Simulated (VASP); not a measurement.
# CsCrCl3 in VASP: single point with r2SCAN

Aim: the single point of CsCrCl3 with r2SCAN.

Program: VASP 6.6.1. These are calculated values, not measurements. Logs are shortened: lines on timing, memory, paths and dates and some standing lists are left out, and cuts for length are marked.

### 1 The cell of the first run

The typed cell holds 10 atoms: a = 7.442 Å, b = 7.442 Å, c = 6.367 Å, α = 90.00°, β = 90.00°, γ = 120.00°.

### 2 Single point, r2SCAN

Contents of POSCAR:

```
CsCrCl3
1.0
    7.4415578300      0.0000000000      0.0000000000
   -3.7207794200      6.4445824500      0.0000000000
    0.0000000000      0.0000000000      6.3671185100
Cs Cl Cr
2 6 2
Direct
    0.6667000000      0.3333000000      0.2500000000
    0.3334000000      0.6667000000      0.7500000000
    0.1667000000      0.8333000000      0.2500000000
    0.3334000000      0.1667000000      0.7500000000
    0.1667000000      0.3334000000      0.2500000000
    0.8333000000      0.1667000000      0.7500000000
    0.6666000000      0.8333000000      0.2500000000
    0.8333000000      0.6666000000      0.7500000000
    0.0000000000      0.0000000000      0.0000000000
    0.0000000000      0.0000000000      0.5000000000
```

Contents of INCAR.step1:

```
SYSTEM = CsCrCl3
ALGO     = Normal         ! electronic algorithm
EDIFF    = 1E-4           ! SCF threshold, eV
ENCUT    = 520            ! plane-wave cutoff, eV
GGA      = PE             ! functional
ISMEAR   = -1             ! smearing method
ISYM     = 0            
LASPH    = .TRUE.         ! aspherical terms in the spheres
LCHARG   = .FALSE.        ! write CHGCAR
LREAL    = .FALSE.        ! projectors in reciprocal space
LWAVE    = .TRUE.         ! write WAVECAR
NBANDS   = 53             ! bands
NELM     = 60             ! most SCF steps
PREC     = Accurate       ! precision mode
SIGMA    = 0.1            ! smearing width, eV
```

Contents of INCAR.step2:

```
SYSTEM = CsCrCl3
ALGO     = Normal         ! electronic algorithm
EDIFF    = 1E-6           ! SCF threshold, eV
ENCUT    = 520            ! plane-wave cutoff, eV
ISIF     = 2              ! what is computed and relaxed
ISMEAR   = -1             ! smearing method
ISTART   = 1            
ISYM     = 0            
LASPH    = .TRUE.         ! aspherical terms in the spheres
LCHARG   = .FALSE.        ! write CHGCAR
LMIXTAU  = .TRUE.       
LREAL    = .FALSE.        ! projectors in reciprocal space
LWAVE    = .FALSE.        ! write WAVECAR
METAGGA  = R2SCAN         ! meta-GGA
NBANDS   = 53             ! bands
NELM     = 60             ! most SCF steps
PREC     = Accurate       ! precision mode
SIGMA    = 0.1            ! smearing width, eV
```

Contents of KPOINTS:

```
Automatic mesh
0
Gamma
  3 3 3
  0.5 0.5 0.5
```

Potentials or basis: VASP PAW PBE potentials, release 64 (Cs_sv, Cl, Cr_pv).

Command:

```bash
cat potpaw_PBE.64/Cs_sv/POTCAR potpaw_PBE.64/Cl/POTCAR potpaw_PBE.64/Cr_pv/POTCAR > POTCAR
cp INCAR.step1 INCAR
mpirun -np 1 vasp_std > vasp.out
cp INCAR.step2 INCAR
mpirun -np 1 vasp_std > vasp.out
```

OUTCAR:

```text
SYSTEM = CsCrCl3
   EDIFF = 1E-6
   ENCUT = 520
   ISIF = 2
   ISMEAR = -1
   ISTART = 1
   ISYM = 0
   LASPH = .TRUE.
   LREAL = .FALSE.
   METAGGA = R2SCAN
   NELM = 60
   PREC = Accurate

 ion  position               nearest neighbor table
   1  0.667  0.333  0.250-
   2  0.333  0.667  0.750-
   3  0.167  0.833  0.250-   9 2.67  10 2.67
   4  0.333  0.167  0.750-   9 2.67  10 2.67
   5  0.167  0.333  0.250-   9 2.67  10 2.67
   6  0.833  0.167  0.750-   9 2.67  10 2.67
   7  0.667  0.833  0.250-   9 2.67  10 2.67
   8  0.833  0.667  0.750-   9 2.67  10 2.67
   9  0.000  0.000  0.000-   4 2.67   7 2.67   6 2.67   3 2.67   5 2.67   8 2.67
  10  0.000  0.000  0.500-   4 2.67   7 2.67   6 2.67   3 2.67   5 2.67   8 2.67

IMPORTANT INFORMATION: All symmetrisations will be switched off!
NOSYMM: (Re-)initialisation of all symmetry stuff for point group C_1.

----------------------------------------------------------------------------------------

                                     Primitive cell

  volume of cell :     305.3526

  direct lattice vectors                    reciprocal lattice vectors
     7.441557830  0.000000000  0.000000000     0.134380465  0.077584556  0.000000000
    -3.720779420  6.444582450  0.000000000     0.000000000  0.155169091  0.000000000
     0.000000000  0.000000000  6.367118510     0.000000000  0.000000000  0.157056916

  length of vectors
     7.441557830  7.441561828  6.367118510     0.155169174  0.155169091  0.157056916

  position of ions in fractional coordinates (direct lattice)
     0.666700000  0.333300000  0.250000000
     0.333400000  0.666700000  0.750000000
     0.166700000  0.833300000  0.250000000
     0.333400000  0.166700000  0.750000000
     0.166700000  0.333400000  0.250000000
     0.833300000  0.166700000  0.750000000
     0.666600000  0.833300000  0.250000000
     0.833300000  0.666600000  0.750000000
     0.000000000  0.000000000  0.000000000
     0.000000000  0.000000000  0.500000000

  ion indices of the primitive-cell ions
   primitive index   ion index
                 1           1
                 2           2
                 3           3
                 4           4
                 5           5
                 6           6
                 7           7
                 8           8
                 9           9
                10          10

----------------------------------------------------------------------------------------

 KPOINTS: Automatic mesh

Automatic generation of k-mesh.
 Grid dimensions read from file:
 generate k-points for:    3    3    3

 Generating k-lattice:

  Cartesian coordinates                     Fractional coordinates (reciprocal lattice)
     0.044793488  0.025861519  0.000000000     0.333333333  0.000000000  0.000000000
     0.000000000  0.051723030  0.000000000     0.000000000  0.333333333  0.000000000
     0.000000000  0.000000000  0.052352305     0.000000000  0.000000000  0.333333333

  Length of vectors
     0.051723058  0.051723030  0.052352305

  Shift w.r.t. Gamma in fractional coordinates (k-lattice)
     0.500000000  0.500000000  0.500000000

 Subroutine IBZKPT returns following result:
 ===========================================

 Found     42 irreducible k-points:

 Following reciprocal coordinates:
            Coordinates               Weight
  0.166667  0.166667  0.166667      2.000000
 -0.166667  0.333333  0.166667      2.000000
 -0.333333  0.166667  0.166667      2.000000
 -0.166667 -0.166667  0.166667      2.000000
  0.166667 -0.333333  0.166667      2.000000
  0.333333 -0.166667  0.166667      2.000000
[... 16 lines left out ...]
  0.166667  0.000000  0.166667      2.000000
  0.000000  0.166667  0.166667      2.000000
 [... further k-points ...]
   k-points           NKPTS =     42   k-points in BZ     NKDIM =     42   number of bands    NBANDS=     53
   number of dos      NEDOS =    301   number of ions     NIONS =     10
   total plane-waves  NPLWV = 150528
   dimension x,y,z NGX =    56 NGY =   56 NGZ =   48
   dimension x,y,z NGXF=   112 NGYF=  112 NGZF=   96
   ions per type =               2   6   2
   NGX,Y,Z   is equivalent  to a cutoff of  12.51, 12.51, 12.53 a.u.
   NGXF,Y,Z  is equivalent  to a cutoff of  25.02, 25.02, 25.07 a.u.
 SYSTEM =  CsCrCl3
   PREC   = accura    normal or accurate (medium, high low for compatibility)
   ISTART =      1    job   : 0-new  1-cont  2-samecut
   ICHARG =      0    charge: 1-file 2-atom 10-const
   ISPIN  =      1    spin polarized calculation?
   LNONCOLLINEAR =      F non collinear calculations
   LSORBIT =      F    spin-orbit coupling
   LASPH  =      T    aspherical Exc in radial PAW
   ENCUT  =  520.0 eV  38.22 Ry    6.18 a.u.  13.84 13.84 11.84*2*pi/ulx,y,z
   NELM   =     60;   NELMIN=  2; NELMDL=  0     # of ELM steps
   EDIFF  = 0.1E-05   stopping-criterion for ELM
   LREAL  =      F    real-space projection
   EDIFFG = 0.1E-04   stopping-criterion for IOM
   NSW    =      0    number of steps for IOM
   IBRION =     -1    ionic relax: 0-MD 1-quasi-New 2-CG
   NFREE  =      0    steps in history (QN), initial steepest desc. (CG)
   ISIF   =      2    stress and relaxation
   ISYM   =      0    0-nonsym 1-usesym 2-fastsym
   POTIM  = 0.5000    time-step for ionic-motion
   TEBEG  =    0.0;   TEEND  =   0.0 temperature during run
   PSTRESS=    0.0 pullay stress
   NELECT =      84.0000    total number of electrons
   NUPDOWN=      -1.0000    fix difference up-down
   EMIN   =  10.00;   EMAX   =-10.00  energy-range for DOS
   EFERMI =   0.00;   METHOD = LEGACY
   ISMEAR =    -1;   SIGMA  =   0.10  broadening in eV -4-tet -1-fermi 0-gaus
   EFERMI_NEDOS =   21; number of points for ismear=-14 and -15
   IALGO  =     38    algorithm
   IMIX   =      4    mixing-type and parameters
     AMIX     =   0.40;   BMIX     =  1.00
     AMIX_MAG =   1.60;   BMIX_MAG =  1.00
  volume/ion in A,a.u.               =      30.54       206.06
  Fermi-wavevector in a.u.,A,eV,Ry     =   1.064717  2.012023 15.423859  1.133622
  Thomas-Fermi vector in A             =   2.200244
   LORBIT       =      0    0 simple, 1 ext, 2 COOP (PROOUT), +10 PAW based schemes
   METAGGA = R2SCAN    functional components
   LHFCALC =     F    Hartree Fock is set to
   AEXX    =    0.0000 exact exchange contribution
   IVDW    =     0    specifies the selected vdW correction
   LEPSILON=     F    determine dielectric tensor
   LRPA    =     F    only Hartree local field effects (RPA)
 non-spin polarized calculation
  energy-cutoff  :      520.00
  volume of cell :      305.35
 maximum number of plane-waves:      8244
   NGX = 27   NGY = 27   NGZ = 23

 number of electron      84.0000014 magnetization

 Free energy of the ion-electron system (eV)
  ---------------------------------------------------
  ext. energy  EPLUGINS =         0.00000000
  ---------------------------------------------------
  free energy    TOTEN  =      -127.71386009 eV

  energy without entropy =     -127.15262962  energy(sigma->0) =     -127.43324485

 E-fermi :   1.8938     XC(G=0):  -8.6384

 val. band max:        1.8633040449   @ k =   0.5000   0.5000   0.1667
 cond. band min:       2.3479832678   @ k =  -0.1667   0.1667   0.1667
 fundamental gap:      0.4846792228
 Fermi energy:         1.8937842439

 k-point     1 :       0.1667    0.1667    0.1667
  band No.  band energies     occupation
      1     -42.8269      2.00000
      2     -42.7851      2.00000
      3     -42.6910      2.00000
      4     -42.6909      2.00000
      5     -42.6868      2.00000
      6     -42.6867      2.00000
[... 45 lines left out ...]
     52       6.9441      0.00000
     53       6.9474      0.00000

 k-point     2 :      -0.1667    0.3333    0.1667
  band No.  band energies     occupation
      1     -42.8269      2.00000
      2     -42.7851      2.00000
      3     -42.6910      2.00000
      4     -42.6909      2.00000
      5     -42.6868      2.00000
      6     -42.6867      2.00000
[... 45 lines left out ...]
     52       6.9441      0.00000
     53       6.9474      0.00000

 k-point     3 :      -0.3333    0.1667    0.1667
  band No.  band energies     occupation
      1     -42.8269      2.00000
      2     -42.7851      2.00000
      3     -42.6910      2.00000
      4     -42.6909      2.00000
      5     -42.6868      2.00000
      6     -42.6867      2.00000
[... 45 lines left out ...]
     52       6.9441      0.00000
     53       6.9471      0.00000
[... 1065 lines left out ...]
 k-point    23 :       0.1667    0.0000    0.1667
  band No.  band energies     occupation
      1     -42.8269      2.00000
      2     -42.7851      2.00000
      3     -42.6910      2.00000
      4     -42.6909      2.00000
      5     -42.6868      2.00000
      6     -42.6867      2.00000
[... 45 lines left out ...]
     52       6.7131      0.00000
     53       6.7409      0.00000

 k-point    24 :       0.0000    0.1667    0.1667
  band No.  band energies     occupation
      1     -42.8269      2.00000
      2     -42.7851      2.00000
      3     -42.6910      2.00000
      4     -42.6909      2.00000
      5     -42.6868      2.00000
      6     -42.6867      2.00000
[... 45 lines left out ...]
     52       6.7137      0.00000
     53       6.7411      0.00000

 [... further k-points ...]

------------------------ aborting loop because EDIFF is reached ----------------------------------------

  FORCE on cell =-STRESS in cart. coord.  units (eV):
  Direction    XX          YY          ZZ          XY          YZ          ZX
  --------------------------------------------------------------------------------------
  -------------------------------------------------------------------------------------
  Total      -11.1668597    -11.1664965    -16.1752919      0.0006287      0.0000016      0.0000410
  in kB      -58.5922348    -58.5903292    -84.8713539      0.0032990      0.0000086      0.0002149
  external PRESSURE =     -67.3513060 kB  Pullay stress =       0.0000000 kB

 VOLUME and BASIS-vectors are now :
 -----------------------------------------------------------------------------
  energy-cutoff  :      520.00
  volume of cell :      305.35
      direct lattice vectors                 reciprocal lattice vectors
     7.441557830  0.000000000  0.000000000     0.134380465  0.077584556  0.000000000
    -3.720779420  6.444582450  0.000000000     0.000000000  0.155169091  0.000000000
     0.000000000  0.000000000  6.367118510     0.000000000  0.000000000  0.157056916

 POSITION                                       TOTAL-FORCE (eV/Angst)
 -----------------------------------------------------------------------------------
      3.72115      2.14798      1.59178        -0.000327      0.000232      0.000425
      0.00037      4.29660      4.77534        -0.000317     -0.000231     -0.000424
     -1.86002      5.37027      1.59178        -1.435913      0.829024      0.000146
      1.86076      1.07431      4.77534        -1.435894     -0.829006     -0.000146
     -0.00000      2.14862      1.59178         0.000141     -1.658063      0.000144
      5.58080      1.07431      4.77534         1.435950     -0.828911     -0.000146
      1.86002      5.37027      1.59178         1.435930      0.828892      0.000145
      3.72078      4.29596      4.77534         0.000128      1.658062     -0.000144
      0.00000      0.00000      0.00000         0.000150      0.000000      0.000000
      0.00000      0.00000      3.18356         0.000151      0.000000      0.000000
 -----------------------------------------------------------------------------------
    total drift:                                0.000016      0.000001     -0.000000

  FREE ENERGIE OF THE ION-ELECTRON SYSTEM (eV)
  ---------------------------------------------------
  free  energy   TOTEN  =      -127.7138600866 eV

  energy  without entropy=     -127.1526296230  energy(sigma->0) =     -127.43324485
```

Wall time 49 min (1 thread of Intel Xeon Platinum 8259CL at 2.50GHz (Skylake/Cascade Lake), shared host); peak memory 0.8 GiB.

What came out:

```
Free energy            : -127.7139 eV
Pressure               : -6.7 GPa
Largest force          : 1.658 eV/Å
Band gap on the k mesh : zero (bands 42 and 43 overlap by 0.02 eV)
```

Forces on the atoms (eV/Å):
```
Cs   0.000  0.000  0.000
Cs   0.000  0.000  0.000
Cl  -1.436  0.829  0.000
Cl  -1.436 -0.829  0.000
Cl   0.000 -1.658  0.000
Cl   1.436 -0.829  0.000
Cl   1.436  0.829  0.000
Cl   0.000  1.658  0.000
Cr   0.000  0.000  0.000
Cr   0.000  0.000  0.000
```

Caveat: the cell stands under tension; the PAW data sets were made with another functional, which shifts forces and pressure a little; spin-orbit coupling is left out, which moves the levels of the heavy elements; the run has no spin polarisation; semilocal functionals often make such compounds metallic where correlation or magnetic order opens a gap, which also shifts bond lengths. Spin polarisation is off, so any magnetic state and its effect on volume and gap are missing.

The gap in the log of VASP goes by the Fermi energy; the results here count the filled bands.